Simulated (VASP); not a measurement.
# AgF (P4/mmm) in VASP: relaxation of cell and atoms with r2SCAN

Aim: the relaxation of cell and atoms of AgF with r2SCAN.

All numbers are computed with VASP 6.6.1; they aren't measurements. Logs are shortened: lines on timing, memory, paths and dates and some standing lists are left out, and cuts for length are marked.

**1. The cell of the first run**

It takes space group P4/mmm (No. 123, tetragonal). Conventional cell: a = 2.800 Å, b = 2.800 Å, c = 3.780 Å, α = 90.00°, β = 90.00°, γ = 90.00°. Ag (site symmetry 4/mmm) has 8 F at 2.74 Å and 4 Ag at 2.80 Å within 3.6 Å. Within 3.6 Å of F (site symmetry 4/mmm) lie 8 Ag at 2.74 Å and 4 F at 2.80 Å.

**2. Relaxation of cell and atoms, r2SCAN**

File POSCAR:

```
AgF
1.0
    2.8000000000      0.0000000000      0.0000000000
    0.0000000000      2.8000000000      0.0000000000
    0.0000000000      0.0000000000      3.7800000000
Ag F
1 1
Direct
    0.0000000000      0.0000000000      0.0000000000
    0.5000000000      0.5000000000      0.5000000000
```

File INCAR.step1:

```
PREC = Accurate ; ENCUT = 660
ISMEAR = -1 ; SIGMA = 0.02
LREAL = F ; LASPH = T
NELM = 120 ; GGA = PE
ALGO = Normal ; EDIFF = 1E-5
LWAVE = T ; LCHARG = F
GGA_COMPAT = F ; IBRION = 2
ISIF = 3 ; EDIFFG = -0.005
NELMIN = 4 ; NSW = 100
```

File INCAR.step2:

```
PREC = Accurate ; ENCUT = 660
EDIFF = 1E-7 ; ISMEAR = -1
SIGMA = 0.02 ; LREAL = F
LASPH = T ; NELM = 120
ALGO = Normal ; ISIF = 3
LWAVE = F ; LCHARG = F
METAGGA = R2SCAN ; LMIXTAU = T
IBRION = 2 ; NSW = 50
EDIFFG = -0.02 ; ISTART = 1
GGA_COMPAT = F ; NELMIN = 4
```

File KPOINTS:

```
Automatic mesh
0
Gamma
  6 6 5
```

Potentials or basis: VASP PAW PBE potentials, release 64 (Ag, F).

On the command line:

```sh
cat potpaw_PBE.64/Ag/POTCAR potpaw_PBE.64/F/POTCAR > POTCAR
cp INCAR.step1 INCAR
mpirun -np 1 vasp_std > vasp.out
cp INCAR.step2 INCAR
mpirun -np 1 vasp_std > vasp.out
```

OUTCAR:

```text
PREC = Accurate
   ENCUT = 660
   EDIFF = 1E-7
   ISMEAR = -1
   LREAL = F
   LASPH = T
   NELM = 120
   ISIF = 3
   METAGGA = R2SCAN
   IBRION = 2
   NSW = 50
   EDIFFG = -0.02
   ISTART = 1
   NELMIN = 4

 ion  position               nearest neighbor table
   1  0.000  0.000  0.000-   2 2.74   2 2.74   2 2.74   2 2.74   2 2.74   2 2.74   2 2.74   2 2.74

   2  0.500  0.500  0.500-   1 2.74   1 2.74   1 2.74   1 2.74   1 2.74   1 2.74   1 2.74   1 2.74

  LATTYP: Found a simple tetragonal cell.
 ALAT       =     2.8000000000
 C/A-ratio  =     1.3500000000

  Lattice vectors:

 A1 = (   2.8000000000,   0.0000000000,   0.0000000000)
 A2 = (   0.0000000000,   2.8000000000,   0.0000000000)
 A3 = (   0.0000000000,   0.0000000000,   3.7800000000)

Analysis of symmetry for initial positions (statically):
=====================================================================
 Subroutine PRICEL returns:
 Original cell was already a primitive cell.

 Routine SETGRP: Setting up the symmetry group for a
 simple tetragonal supercell.

 Subroutine GETGRP returns: Found 16 space group operations
 (whereof 16 operations were pure point group operations)
 out of a pool of 16 trial point group operations.

The static configuration has the point symmetry D_4h.

Analysis of symmetry for dynamics (positions and initial velocities):
=====================================================================
 Subroutine PRICEL returns:
 Original cell was already a primitive cell.

 Routine SETGRP: Setting up the symmetry group for a
 simple tetragonal supercell.

 Subroutine GETGRP returns: Found 16 space group operations
 (whereof 16 operations were pure point group operations)
 out of a pool of 16 trial point group operations.

The dynamic configuration has the point symmetry D_4h.

 Subroutine INISYM returns: Found 16 space group operations
 (whereof 16 operations are pure point group operations),
 and found     1 'primitive' translations

----------------------------------------------------------------------------------------

                                     Primitive cell

  volume of cell :      29.6352

  direct lattice vectors                    reciprocal lattice vectors
     2.800000000  0.000000000  0.000000000     0.357142857  0.000000000  0.000000000
     0.000000000  2.800000000  0.000000000     0.000000000  0.357142857  0.000000000
     0.000000000  0.000000000  3.780000000     0.000000000  0.000000000  0.264550265

  length of vectors
     2.800000000  2.800000000  3.780000000     0.357142857  0.357142857  0.264550265

  position of ions in fractional coordinates (direct lattice)
     0.000000000  0.000000000  0.000000000
     0.500000000  0.500000000  0.500000000

  ion indices of the primitive-cell ions
   primitive index   ion index
                 1           1
                 2           2

----------------------------------------------------------------------------------------

 KPOINTS: Automatic mesh

Automatic generation of k-mesh.
 Grid dimensions read from file:
 generate k-points for:    6    6    5

 Generating k-lattice:

  Cartesian coordinates                     Fractional coordinates (reciprocal lattice)
     0.059523810  0.000000000  0.000000000     0.166666667  0.000000000  0.000000000
     0.000000000  0.059523810  0.000000000     0.000000000  0.166666667  0.000000000
     0.000000000  0.000000000  0.052910053     0.000000000  0.000000000  0.200000000

  Length of vectors
     0.059523810  0.059523810  0.052910053

  Shift w.r.t. Gamma in fractional coordinates (k-lattice)
     0.000000000  0.000000000  0.000000000

 Subroutine IBZKPT returns following result:
 ===========================================

 Found     30 irreducible k-points:

 Following reciprocal coordinates:
            Coordinates               Weight
  0.000000  0.000000  0.000000      1.000000
  0.166667  0.000000  0.000000      4.000000
  0.333333  0.000000  0.000000      4.000000
  0.500000  0.000000  0.000000      2.000000
  0.166667  0.166667  0.000000      4.000000
  0.333333  0.166667  0.000000      8.000000
[... 16 lines left out ...]
  0.333333  0.000000  0.400000      8.000000
  0.500000  0.000000  0.400000      4.000000
 [... further k-points ...]
   k-points           NKPTS =     30   k-points in BZ     NKDIM =     30   number of bands    NBANDS=     13
   number of dos      NEDOS =    301   number of ions     NIONS =      2
   total plane-waves  NPLWV =  18432
   dimension x,y,z NGX =    24 NGY =   24 NGZ =   32
   dimension x,y,z NGXF=    48 NGYF=   48 NGZF=   64
   ions per type =               1   1
   NGX,Y,Z   is equivalent  to a cutoff of  14.25, 14.25, 14.07 a.u.
   NGXF,Y,Z  is equivalent  to a cutoff of  28.50, 28.50, 28.15 a.u.
 SYSTEM =  unknown system
   PREC   = accura    normal or accurate (medium, high low for compatibility)
   ISTART =      1    job   : 0-new  1-cont  2-samecut
   ICHARG =      0    charge: 1-file 2-atom 10-const
   ISPIN  =      1    spin polarized calculation?
   LNONCOLLINEAR =      F non collinear calculations
   LSORBIT =      F    spin-orbit coupling
   LASPH  =      T    aspherical Exc in radial PAW
   ENCUT  =  660.0 eV  48.51 Ry    6.96 a.u.   5.87  5.87  7.92*2*pi/ulx,y,z
   NELM   =    120;   NELMIN=  4; NELMDL=  0     # of ELM steps
   EDIFF  = 0.1E-06   stopping-criterion for ELM
   LREAL  =      F    real-space projection
   EDIFFG = -.2E-01   stopping-criterion for IOM
   NSW    =     50    number of steps for IOM
   IBRION =      2    ionic relax: 0-MD 1-quasi-New 2-CG
   NFREE  =      1    steps in history (QN), initial steepest desc. (CG)
   ISIF   =      3    stress and relaxation
   ISYM   =      2    0-nonsym 1-usesym 2-fastsym
   POTIM  = 0.5000    time-step for ionic-motion
   TEBEG  =    0.0;   TEEND  =   0.0 temperature during run
   PSTRESS=    0.0 pullay stress
   NELECT =      18.0000    total number of electrons
   NUPDOWN=      -1.0000    fix difference up-down
   EMIN   =  10.00;   EMAX   =-10.00  energy-range for DOS
   EFERMI =   0.00;   METHOD = LEGACY
   ISMEAR =    -1;   SIGMA  =   0.02  broadening in eV -4-tet -1-fermi 0-gaus
   EFERMI_NEDOS =   21; number of points for ismear=-14 and -15
   IALGO  =     38    algorithm
   IMIX   =      4    mixing-type and parameters
     AMIX     =   0.40;   BMIX     =  1.00
     AMIX_MAG =   1.60;   BMIX_MAG =  1.00
  volume/ion in A,a.u.               =      14.82        99.99
  Fermi-wavevector in a.u.,A,eV,Ry     =   1.386425  2.619963 26.152769  1.922174
  Thomas-Fermi vector in A             =   2.510742
   LORBIT       =      0    0 simple, 1 ext, 2 COOP (PROOUT), +10 PAW based schemes
   METAGGA = R2SCAN    functional components
   LHFCALC =     F    Hartree Fock is set to
   AEXX    =    0.0000 exact exchange contribution
   IVDW    =     0    specifies the selected vdW correction
   LEPSILON=     F    determine dielectric tensor
   LRPA    =     F    only Hartree local field effects (RPA)
 conjugate gradient relaxation of ions
 non-spin polarized calculation
  energy-cutoff  :      660.00
  volume of cell :       29.64
 maximum number of plane-waves:      1160
 NGX is ok and might be reduce to    24
   NGX = 11   NGY = 11   NGZ = 15

--------------------------------------- Ionic step        1  -------------------------------------------

 number of electron      18.0000020 magnetization

 Free energy of the ion-electron system (eV)
  ---------------------------------------------------
  ext. energy  EPLUGINS =         0.00000000
  ---------------------------------------------------
  free energy    TOTEN  =       -26.35357207 eV

  energy without entropy =      -26.35353885  energy(sigma->0) =      -26.35355546

 E-fermi :   2.1270     XC(G=0): -11.3071

 val. band max:        2.0069813519   @ k =   0.5000   0.5000   0.4000
 cond. band min:       2.2152022015   @ k =   0.0000   0.0000   0.0000
 fundamental gap:      0.2082208496
 Fermi energy:         2.1269984628

 k-point     1 :       0.0000    0.0000    0.0000
  band No.  band energies     occupation
      1     -19.7846      2.00000
      2      -1.3197      2.00000
      3      -0.9811      2.00000
      4      -0.5532      2.00000
      5       0.9113      2.00000
      6       0.9113      2.00000
      7       1.0459      2.00000
      8       1.0459      2.00000
      9       1.2993      2.00000
     10       2.2152      0.02401
     11      14.4772      0.00000
     12      17.0054      0.00000
     13      21.4148      0.00000
[... 353 lines left out ...]
 k-point    24 :       0.5000    0.0000    0.4000
  band No.  band energies     occupation
      1     -19.5043      2.00000
      2      -1.2283      2.00000
      3      -0.9223      2.00000
      4      -0.7829      2.00000
      5       0.1967      2.00000
      6       0.4086      2.00000
      7       1.1038      2.00000
      8       1.1831      2.00000
      9       1.3256      2.00000
     10       8.4074      0.00000
     11       9.0754      0.00000
     12      13.3909      0.00000
     13      18.6159      0.00000

 [... further k-points ...]

------------------------ aborting loop because EDIFF is reached ----------------------------------------

  FORCE on cell =-STRESS in cart. coord.  units (eV):
  Direction    XX          YY          ZZ          XY          YZ          ZX
  --------------------------------------------------------------------------------------
  -------------------------------------------------------------------------------------
  Total       -0.3717900     -0.3717900     -3.9340203      0.0000000      0.0000000      0.0000000
  in kB      -20.1002039    -20.1002039   -212.6862015      0.0000000      0.0000000      0.0000000
  external PRESSURE =     -84.2955364 kB  Pullay stress =       0.0000000 kB
[... 89 lines left out ...]
  FREE ENERGIE OF THE ION-ELECTRON SYSTEM (eV)
  ---------------------------------------------------
  free  energy   TOTEN  =       -26.6400132567 eV

  energy  without entropy=      -26.6394330448  energy(sigma->0) =      -26.63972315

[... ionic steps 4 to 7 ...]

--------------------------------------- Ionic step        8  -------------------------------------------

 number of electron      18.0000002 magnetization

------------------------ aborting loop because EDIFF is reached ----------------------------------------

  FORCE on cell =-STRESS in cart. coord.  units (eV):
  Direction    XX          YY          ZZ          XY          YZ          ZX
  --------------------------------------------------------------------------------------
  -------------------------------------------------------------------------------------
  Total        0.0096280      0.0096280     -0.0663875      0.0000000      0.0000000      0.0000000
  in kB        0.5844256      0.5844256     -4.0297448      0.0000000      0.0000000      0.0000000
  external PRESSURE =      -0.9536312 kB  Pullay stress =       0.0000000 kB
[... 57 lines left out ...]
  energy  without entropy=      -26.7366389374  energy(sigma->0) =      -26.73699341

--------------------------------------- Ionic step       10  -------------------------------------------

 number of electron      18.0000003 magnetization

 Free energy of the ion-electron system (eV)
  ---------------------------------------------------
  ext. energy  EPLUGINS =         0.00000000
  ---------------------------------------------------
  free energy    TOTEN  =       -26.73743213 eV

  energy without entropy =      -26.73673122  energy(sigma->0) =      -26.73708168

 E-fermi :   3.6010     XC(G=0): -12.0241

 val. band max:        3.5963171678   @ k =   0.0000   0.0000   0.0000
 cond. band min:       4.6997753379   @ k =   0.1667   0.0000   0.0000
 fundamental gap:      1.1034581701
 Fermi energy:         3.6009705971

 k-point     1 :       0.0000    0.0000    0.0000
  band No.  band energies     occupation
      1     -19.3852      2.00000
      2       0.8080      2.00000
      3       0.8302      2.00000
      4       0.8504      2.00000
      5       0.8853      2.00000
      6       0.8853      2.00000
      7       2.8360      2.00000
      8       2.8360      2.00000
      9       2.8457      2.00000
     10       3.5963      1.11581
     11      21.2359      0.00000
     12      21.3766      0.00000
     13      21.5305      0.00000
[... 353 lines left out ...]
 k-point    24 :       0.5000    0.0000    0.4000
  band No.  band energies     occupation
      1     -19.0613      2.00000
      2      -0.6717      2.00000
      3      -0.4288      2.00000
      4       1.0363      2.00000
      5       1.3864      2.00000
      6       1.7493      2.00000
      7       2.3701      2.00000
      8       2.4683      2.00000
      9       3.2618      2.00000
     10      10.5960      0.00000
     11      13.0955      0.00000
     12      14.4696      0.00000
     13      20.4760      0.00000

 [... further k-points ...]

------------------------ aborting loop because EDIFF is reached ----------------------------------------

  FORCE on cell =-STRESS in cart. coord.  units (eV):
  Direction    XX          YY          ZZ          XY          YZ          ZX
  --------------------------------------------------------------------------------------
  -------------------------------------------------------------------------------------
  Total        0.0076734      0.0076734      0.0021168      0.0000000      0.0000000      0.0000000
  in kB        0.4664600      0.4664600      0.1286817      0.0000000      0.0000000      0.0000000
  external PRESSURE =       0.3538672 kB  Pullay stress =       0.0000000 kB
[... 17 lines left out ...]
  FREE ENERGIE OF THE ION-ELECTRON SYSTEM (eV)
  ---------------------------------------------------
  free  energy   TOTEN  =       -26.7374321312 eV

  energy  without entropy=      -26.7367312210  energy(sigma->0) =      -26.73708168

 reached required accuracy - stopping structural energy minimisation
```

Wall time 9.9 min (1 thread of AMD EPYC (Zen 4), shared host); peak memory 0.15 GiB.

What came out:

- Free energy: -26.7374 eV
- Relaxed volume: 13.18 Å³/atom
- Relaxed cell: a = 2.970 Å, b = 2.970 Å, c = 2.987 Å, α = 90.00°, β = 90.00°, γ = 90.00°
- Space group after relaxing (to 0.1 Å): Pm-3m (No. 221)
- Energy gained by relaxing: 191.9 meV/atom
- Ionic steps: 10
- Pressure after relaxing: 0.0 GPa
- Band gap on the k mesh: 0.05 eV (least direct gap 0.75 eV)

Step by step:
```
step  energy change (eV)  largest force (eV/Å)  pressure (GPa)  volume (Å³)
   1              0.0000                0.0000           -8.43        29.64
   2             -0.2637                0.0000            0.01        26.34
   3             -0.2864                0.0000            3.85        25.42
   4             -0.2875                0.0000            4.95        25.19
   5             -0.3498                0.0000            1.26        26.03
   6             -0.3738                0.0000           -1.50        26.80
   7             -0.3754                0.0000           -2.07        26.99
   8             -0.3836                0.0000           -0.10        26.39
   9             -0.3838                0.0000            0.21        26.31
  10             -0.3839                0.0000            0.04        26.36
```

Final structure:
```
Ag F
1.0
     2.97023    0.00000    0.00000
     0.00000    2.97023    0.00000
     0.00000    0.00000    2.98747
Ag F
1 1
Cartesian
  0.0000 0.0000 0.0000
  1.4851 1.4851 1.4937
```

Levels at points of the mesh, in eV from the valence-band top:
| k point | band 7 | band 8 | band 9 | band 10 | band 11 | band 12 |
| --- | --- | --- | --- | --- | --- | --- |
| (0.00, 0.00, 0.00) | -0.71 | -0.71 | -0.70 | 0.05 | 17.69 | 17.84 |
| (0.50, 0.00, 0.00) | -0.61 | -0.16 | -0.15 | 6.09 | 6.42 | 17.00 |
| (0.50, 0.50, 0.00) | -1.25 | -1.25 | -0.17 | 7.50 | 10.04 | 10.04 |

Caveat: the smearing spreads over this small gap; semilocal functionals underestimate gaps, and a narrow one can read as zero; a cell axis changed by over 15 % at a fixed basis, so the end point is rough; the PAW data sets were made with another functional, which shifts forces and pressure a little.

The gap in the log of VASP goes by the Fermi energy; the results here count the filled bands.